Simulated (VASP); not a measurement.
Level of theory: PBEsol GGA, VASP's PBE PAW potentials (set 64) (plane waves; VASP).

A VASP calculation is set up with these files.

INCAR:
```
ALGO = Normal
EDIFF = 1E-7
ENCUT = 400
GGA = PS
ICHARG = 11
ISMEAR = 0
LASPH = T
LCHARG = F
LMAXMIX = 4
LORBIT = 11
LREAL = F
LWAVE = F
NELM = 100
PREC = Accurate
SIGMA = 0.05
SYSTEM = PdP
```

**KPOINTS**
```
k-points along high-symmetry lines
10
Line-mode
Reciprocal
  0.000000   0.000000   0.000000 ! GAMMA
  0.500000   0.000000   0.000000 ! M

  0.500000   0.000000   0.000000 ! M
  0.333333   0.333333   0.000000 ! K

  0.333333   0.333333   0.000000 ! K
  0.000000   0.000000   0.000000 ! GAMMA

  0.000000   0.000000   0.000000 ! GAMMA
  0.000000   0.000000   0.500000 ! A

  0.000000   0.000000   0.500000 ! A
  0.500000   0.000000   0.500000 ! L

  0.500000   0.000000   0.500000 ! L
  0.333333   0.333333   0.500000 ! H

  0.333333   0.333333   0.500000 ! H
  0.000000   0.000000   0.500000 ! A

  0.500000   0.000000   0.500000 ! L
  0.500000   0.000000   0.000000 ! M

  0.333333   0.333333   0.500000 ! H
  0.333333   0.333333   0.000000 ! K
```

File POSCAR:
```
PdP
1
    3.8218175012     0.0000000000     0.0000000000
   -1.9109087506     3.3097911024     0.0000000000
    0.0000000000     0.0000000000     5.9240950259
Pd P
2 2
Direct
  0.3333330000   0.6666670000   0.9939481157
  0.6666670000   0.3333330000   0.4939481157
  0.3333330000   0.6666670000   0.3810518843
  0.6666670000   0.3333330000   0.8810518843
```

POTCAR, in this order: Pd P (PBE.64 set). Program: vasp_std. Read from the step before: CHGCAR.

What VASP printed:

### OSZICAR
```
       N       E                     dE             d eps       ncg     rms          rms(c)
DAV:   1     0.130084873187E+03    0.13008E+03   -0.12514E+04  3420   0.116E+03
DAV:   2    -0.189887985818E+02   -0.14907E+03   -0.14241E+03  3797   0.251E+02
DAV:   3    -0.244179148662E+02   -0.54291E+01   -0.52955E+01  3991   0.480E+01
DAV:   4    -0.245007679396E+02   -0.82853E-01   -0.82711E-01  3924   0.647E+00
DAV:   5    -0.245028052890E+02   -0.20373E-02   -0.20372E-02  4163   0.998E-01
DAV:   6    -0.245028799341E+02   -0.74645E-04   -0.74644E-04  4263   0.187E-01
DAV:   7    -0.245028826759E+02   -0.27418E-05   -0.27418E-05  4209   0.323E-02
DAV:   8    -0.245028828126E+02   -0.13669E-06   -0.13588E-06  3608   0.666E-03
DAV:   9    -0.245028828182E+02   -0.55561E-08   -0.61835E-08  2694   0.157E-03
   1 F= -.24502883E+02 E0= -.24501340E+02  d E =-.308639E-02
```

OUTCAR:
```
 val. band max:        6.9706867846   @ k =   0.5000   0.0000   0.5000

 cond. band min:       7.0209645691   @ k =   0.2963   0.2963   0.0000



 k-point     1 :       0.0000    0.0000    0.0000
  band No.  band energies     occupation
      1      -5.5261      2.00000
      2      -4.2070      2.00000
      3       1.1934      2.00000
      4       1.1934      2.00000
      5       1.3357      2.00000
      6       1.4217      2.00000
      7       1.4217      2.00000
      8       1.5935      2.00000
      9       2.8376      2.00000
     10       2.8376      2.00000
     11       3.4085      2.00000
     12       3.4085      2.00000
     13       4.1027      2.00000
     14       8.3695      0.00000
     15       8.3696      0.00000
     16       9.6844      0.00000
     17      10.3526      0.00000
     18      10.3526      0.00000
     19      10.9657      0.00000

 k-point     2 :       0.0556    0.0000    0.0000
  band No.  band energies     occupation
      1      -5.4989      2.00000
      2      -4.1937      2.00000
      3       1.1724      2.00000
      4       1.2093      2.00000
      5       1.3553      2.00000
      6       1.4209      2.00000
      7       1.4427      2.00000
      8       1.6041      2.00000
      9       2.8186      2.00000
     10       2.8329      2.00000
     11       3.4156      2.00000
     12       3.4263      2.00000
     13       4.1071      2.00000
     14       8.1425      0.00000
     15       8.2693      0.00000
     16       9.6449      0.00000
     17      10.0499      0.00000
     18      10.2934      0.00000
     19      11.2400      0.00000

 k-point     3 :       0.1111    0.0000    0.0000
  band No.  band energies     occupation
      1      -5.4187      2.00000
      2      -4.1559      2.00000
      3       1.1220      2.00000
      4       1.2543      2.00000
      5       1.3858      2.00000
      6       1.4350      2.00000
      7       1.5044      2.00000
      8       1.6423      2.00000
...
```

The density is held fixed in this step, so its total energy and stress have no physical meaning. This cell is a metal: the number of filled bands changes along the path (13 at Γ, 16 at M). The printed "val. band max" and "cond. band min" are only the sampled levels just below and above the Fermi level, not the edges of a gap.

The structure was generated: PdP was put into the wurtzite type (P6_3mc), which need not be its known phase. It was relaxed first, which changed the volume by -18 %.
